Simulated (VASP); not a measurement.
Method: LDA (Ceperley-Alder, Perdew-Zunger), VASP's LDA PAW potentials (set 64) (plane waves; VASP 6.6.1).

Input for VASP

### POSCAR
```
SnTe
1.0
  0.0000000000   3.1173157275   3.1173157275
  3.1173157275   0.0000000000   3.1173157275
  3.1173157275   3.1173157275   0.0000000000
Sn Te
1 1
Cartesian
  0.0000000000   0.0000000000   0.0000000000
  3.1173157275   3.1173157275   3.1173157275
```

INCAR:
```
NSW  =  60
NELM  =  100   ! most electronic steps
EDIFFG  =  -0.01
ISMEAR  =  0   ! Gaussian
ENCUT  =  400
LWAVE  =  F
LREAL  =  F   ! projection in real space or not
ALGO  =  Normal
LASPH  =  T
SIGMA  =  0.05   ! width (eV)
EDIFF  =  1E-6
LMAXMIX  =  4
SYSTEM  =  SnTe
LCHARG  =  F
IBRION  =  2   ! conjugate gradients
ISIF  =  3   ! ions, shape and volume
PREC  =  Accurate
```

KPOINTS:
```
Automatic mesh
0
Gamma
7 7 7
0 0 0
```

POTCAR, in this order: Sn_d Te (LDA.64 set). Program: vasp_std.

What VASP printed:

**OSZICAR**
```
       N       E                     dE             d eps       ncg     rms          rms(c)
DAV:   1     0.116699451719E+03    0.11670E+03   -0.85076E+03   572   0.141E+03
DAV:   2     0.160936321816E+01   -0.11509E+03   -0.11297E+03   596   0.348E+02
DAV:   3    -0.861268976689E+01   -0.10222E+02   -0.10157E+02   746   0.967E+01
DAV:   4    -0.888322547921E+01   -0.27054E+00   -0.27048E+00   618   0.174E+01
DAV:   5    -0.889419386911E+01   -0.10968E-01   -0.10968E-01   832   0.322E+00    0.515E+00
DAV:   6    -0.884412676204E+01    0.50067E-01   -0.10929E-01   790   0.272E+00    0.329E+00
DAV:   7    -0.883976933189E+01    0.43574E-02   -0.39856E-02   712   0.126E+00    0.679E-01
DAV:   8    -0.883879526852E+01    0.97406E-03   -0.68033E-03   668   0.763E-01    0.151E-01
DAV:   9    -0.883882907724E+01   -0.33809E-04   -0.53188E-04   694   0.233E-01    0.546E-02
DAV:  10    -0.883881145789E+01    0.17619E-04   -0.60116E-05   668   0.780E-02    0.253E-02
DAV:  11    -0.883881173293E+01   -0.27504E-06   -0.26791E-05   694   0.457E-02    0.153E-02
DAV:  12    -0.883881101609E+01    0.71684E-06   -0.33248E-06   578   0.167E-02
   1 F= -.88388110E+01 E0= -.88388110E+01  d E =-.883881E+01
```

OUTCAR:
```
------------------------ aborting loop because EDIFF is reached ----------------------------------------
  FORCE on cell =-STRESS in cart. coord.  units (eV):
  Direction    XX          YY          ZZ          XY          YZ          ZX
  --------------------------------------------------------------------------------------
  Total       -0.0186988     -0.0186988     -0.0186988      0.0000000     -0.0000000      0.0000000
  in kB       -0.4944834     -0.4944834     -0.4944834      0.0000000     -0.0000000      0.0000000
  external PRESSURE =      -0.4944834 kB  Pullay stress =       0.0000000 kB
  volume of cell :       60.59
      direct lattice vectors                 reciprocal lattice vectors
     0.000000000  3.117315727  3.117315727    -0.160394405  0.160394405  0.160394405
     3.117315727  0.000000000  3.117315727     0.160394405 -0.160394405  0.160394405
     3.117315727  3.117315727  0.000000000     0.160394405  0.160394405 -0.160394405
 POSITION                                       TOTAL-FORCE (eV/Angst)
 -----------------------------------------------------------------------------------
      0.00000      0.00000      0.00000        -0.000000     -0.000000     -0.000000
      3.11732      3.11732      3.11732         0.000000      0.000000      0.000000
 -----------------------------------------------------------------------------------
    total drift:                               -0.000000      0.000000      0.000000
  FREE ENERGIE OF THE ION-ELECTRON SYSTEM (eV)
  ---------------------------------------------------
  free  energy   TOTEN  =        -8.8388110161 eV

  energy  without entropy=       -8.8388110161  energy(sigma->0) =       -8.83881102

 reached required accuracy - stopping structural energy minimisation
```
(Selected blocks of OUTCAR.)

**OUTCAR**
```
 val. band max:        6.8736087444   @ k =   0.4286   0.0000   0.0000

 cond. band min:       7.5501887526   @ k =   0.4286   0.0000   0.0000


 Fermi energy:         7.0865928785

 k-point     1 :       0.0000    0.0000    0.0000
  band No.  band energies     occupation
      1     -14.6618      2.00000
      2     -14.6618      2.00000
      3     -14.6505      2.00000
      4     -14.6505      2.00000
      5     -14.6505      2.00000
      6      -5.9179      2.00000
      7       2.4819      2.00000
      8       4.9327      2.00000
      9       4.9327      2.00000
     10       4.9327      2.00000
     11      10.5008      0.00000
     12      10.5008      0.00000
     13      10.5008      0.00000
     14      11.8671      0.00000

 k-point     2 :       0.1429    0.0000    0.0000
  band No.  band energies     occupation
      1     -14.6628      2.00000
      2     -14.6628      2.00000
      3     -14.6501      2.00000
      4     -14.6492      2.00000
      5     -14.6492      2.00000
      6      -5.7385      2.00000
      7       1.5289      2.00000
      8       4.9651      2.00000
      9       4.9651      2.00000
     10       5.5887      2.00000
     11       9.6449      0.00000
     12       9.6449      0.00000
     13       9.6870      0.00000
     14      11.7940      0.00000

 k-point     3 :       0.2857    0.0000    0.0000
  band No.  band energies     occupation
      1     -14.6654      2.00000
      2     -14.6654      2.00000
      3     -14.6494      2.00000
      4     -14.6459      2.00000
      5     -14.6459      2.00000
      6      -5.2440      2.00000
      7      -0.0253      2.00000
      8       5.0845      2.00000
      9       5.0845      2.00000
     10       6.3500      2.00000
     11       8.3868      0.00000
     12       8.3868      0.00000
     13       8.4806      0.00000
     14      12.5011      0.00000

 k-point     4 :       0.4286    0.0000    0.0000
  band No.  band energies     occupation
...
```

Unless said otherwise, spin-orbit coupling is left out, though it shifts the bands of the heavy elements here.

The compound is SnTe in the rock salt structure, which distorts at low temperature. It was relaxed first. The start is the result of an earlier pass. The 7 7 7 mesh misses the L point (0.5, 0, 0), near which the band edges of SnTe lie, so the gap between the printed band edges is too wide.
